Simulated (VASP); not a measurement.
Method: PBE GGA, VASP's PBE PAW potentials (set 64) (plane waves; VASP).

VASP input:

### KPOINTS
```
Automatic mesh
0
Gamma
1 1 1
0 0 0
```

### INCAR
```
SYSTEM = H2O
PREC = Normal
ENCUT = 450
EDIFF = 1E-5
NELM = 100
ALGO = Normal
LREAL = Auto
LASPH = .TRUE.
ISMEAR = 0
SIGMA = 0.05
GGA = PE
LWAVE = .TRUE.
LCHARG = .FALSE.
NELMIN = 4
SYMPREC = 1E-4
IBRION = 2
ISIF = 2
NSW = 70
EDIFFG = -0.03
```

POSCAR:
```
H2O
1
   12.0000000000     0.0000000000     0.0000000000
    0.0000000000    12.5000000000     0.0000000000
    0.0000000000     0.0000000000    13.0000000000
O H
1 2
Direct
  0.5000000000   0.5000000000   0.5229350000
  0.5000000000   0.5610590000   0.4770650000
  0.5000000000   0.4389410000   0.4770650000
```

POTCAR, in this order: O H (PBE.64 set). Program: vasp_gam.

The resulting files:

OSZICAR:
```
       N       E                     dE             d eps       ncg     rms          rms(c)
DAV:   1     0.782559888842E+02    0.78256E+02   -0.15994E+03    24   0.402E+02
DAV:   2     0.213577833084E+02   -0.56898E+02   -0.56898E+02    32   0.626E+01
DAV:   3    -0.127812264269E+02   -0.34139E+02   -0.34139E+02    24   0.871E+01
DAV:   4    -0.162539674817E+02   -0.34727E+01   -0.34727E+01    16   0.284E+01
DAV:   5    -0.162894301170E+02   -0.35463E-01   -0.35463E-01    24   0.351E+00    0.799E+00
DAV:   6    -0.143952708414E+02    0.18942E+01   -0.96743E+00    24   0.221E+01    0.327E+00
DAV:   7    -0.142921226211E+02    0.10315E+00   -0.42898E-02    24   0.175E+00    0.202E+00
DAV:   8    -0.142112010969E+02    0.80922E-01   -0.74045E-02    24   0.249E+00    0.197E-01
DAV:   9    -0.142149502098E+02   -0.37491E-02   -0.25435E-03    24   0.356E-01    0.965E-02
DAV:  10    -0.142185076238E+02   -0.35574E-02   -0.26130E-03    24   0.407E-01    0.539E-02
DAV:  11    -0.142261998806E+02   -0.76923E-02   -0.38559E-03    16   0.325E-01    0.464E-02
DAV:  12    -0.142277588647E+02   -0.15590E-02   -0.57023E-04    24   0.159E-01    0.183E-02
DAV:  13    -0.142300691810E+02   -0.23103E-02   -0.41741E-04    16   0.112E-01    0.189E-02
DAV:  14    -0.142301882805E+02   -0.11910E-03   -0.41057E-05    32   0.419E-02    0.582E-03
DAV:  15    -0.142306072712E+02   -0.41899E-03   -0.34229E-05    32   0.294E-02    0.424E-03
DAV:  16    -0.142306807424E+02   -0.73471E-04   -0.65628E-06    16   0.159E-02    0.258E-03
DAV:  17    -0.142307747232E+02   -0.93981E-04   -0.39652E-06    16   0.113E-02    0.658E-04
DAV:  18    -0.142307997927E+02   -0.25070E-04   -0.55455E-07    24   0.404E-03    0.664E-04
DAV:  19    -0.142308125744E+02   -0.12782E-04   -0.33108E-07    32   0.317E-03    0.375E-04
DAV:  20    -0.142308150138E+02   -0.24394E-05   -0.23080E-08    32   0.943E-04
   1 F= -.14230815E+02 E0= -.14230815E+02  d E =-.142308E+02
       N       E                     dE             d eps       ncg     rms          rms(c)
DAV:   1    -0.142276754763E+02    0.31371E-02   -0.49859E-01    16   0.723E+00    0.291E-01
DAV:   2    -0.142267613618E+02    0.91411E-03   -0.15150E-02    24   0.106E+00    0.103E-01
DAV:   3    -0.142266512694E+02    0.11009E-03   -0.21861E-04    24   0.153E-01    0.539E-02
DAV:   4    -0.142266884050E+02   -0.37136E-04   -0.16681E-04    24   0.138E-01    0.759E-03
DAV:   5    -0.142266959647E+02   -0.75597E-05   -0.16269E-05    16   0.354E-02
   2 F= -.14226696E+02 E0= -.14226696E+02  d E =0.411905E-02
       N       E                     dE             d eps       ncg     rms          rms(c)
DAV:   1    -0.142319790737E+02   -0.52907E-02   -0.26812E-01    16   0.529E+00    0.209E-01
DAV:   2    -0.142314853529E+02    0.49372E-03   -0.75403E-03    24   0.757E-01    0.755E-02
DAV:   3    -0.142314334096E+02    0.51943E-04   -0.14635E-04    16   0.120E-01    0.377E-02
DAV:   4    -0.142314568731E+02   -0.23463E-04   -0.70019E-05    24   0.892E-02    0.620E-03
DAV:   5    -0.142314612376E+02   -0.43645E-05   -0.67485E-06    24   0.233E-02
   3 F= -.14231461E+02 E0= -.14231461E+02  d E =-.646224E-03
       N       E                     dE             d eps       ncg     rms          rms(c)
DAV:   1    -0.142316470982E+02   -0.19023E-03   -0.17118E-02    16   0.142E+00    0.299E-02
DAV:   2    -0.142316522669E+02   -0.51686E-05   -0.20395E-04    24   0.138E-01    0.154E-02
DAV:   3    -0.142316516764E+02    0.59047E-06   -0.59029E-06    24   0.181E-02    0.871E-03
DAV:   4    -0.142316545042E+02   -0.28278E-05   -0.25027E-06    24   0.157E-02
   4 F= -.14231655E+02 E0= -.14231655E+02  d E =-.193267E-03
```

OUTCAR:
```
------------------------ aborting loop because EDIFF is reached ----------------------------------------
  FORCE on cell =-STRESS in cart. coord.  units (eV):
  Direction    XX          YY          ZZ          XY          YZ          ZX
  --------------------------------------------------------------------------------------
  Total       -0.2699927     -0.1830482     -0.2449004      0.0000000      0.0000000      0.0000000
  in kB       -0.2218340     -0.1503978     -0.2012174      0.0000000      0.0000000      0.0000000
  external PRESSURE =      -0.1911497 kB  Pullay stress =       0.0000000 kB
  volume of cell :     1950.00
      direct lattice vectors                 reciprocal lattice vectors
    12.000000000  0.000000000  0.000000000     0.083333333  0.000000000  0.000000000
     0.000000000 12.500000000  0.000000000     0.000000000  0.080000000  0.000000000
     0.000000000  0.000000000 13.000000000     0.000000000  0.000000000  0.076923077
 POSITION                                       TOTAL-FORCE (eV/Angst)
 -----------------------------------------------------------------------------------
      6.00000      6.25000      6.79832         0.000000      0.000000     -0.018356
      6.00000      7.01756      6.20176         0.000000      0.012082      0.009178
      6.00000      5.48244      6.20176         0.000000     -0.012082      0.009178
 -----------------------------------------------------------------------------------
    total drift:                                0.000000     -0.000000      0.000234
  FREE ENERGIE OF THE ION-ELECTRON SYSTEM (eV)
  ---------------------------------------------------
  free  energy   TOTEN  =       -14.2316545042 eV

  energy  without entropy=      -14.2316545042  energy(sigma->0) =      -14.23165450

 reached required accuracy - stopping structural energy minimisation
```
(Selected blocks of OUTCAR.)

CONTCAR:
```
H2O
   1.00000000000000
    12.0000000000000000    0.0000000000000000    0.0000000000000000
     0.0000000000000000   12.5000000000000000    0.0000000000000000
     0.0000000000000000    0.0000000000000000   13.0000000000000000
  O               H
     1     2
Direct
     0.5000000000000000    0.5000000000000000    0.5229478670778813
     0.5000000000000000    0.5614048070955269    0.4770585664610609
     0.5000000000000000    0.4385951929044732    0.4770585664610609
```

The cell is a molecule in a box. Only the atoms were relaxed and the box was held fixed. An isolated molecule surrounded by vacuum has no equilibrium volume, so the printed stress has no physical meaning here.
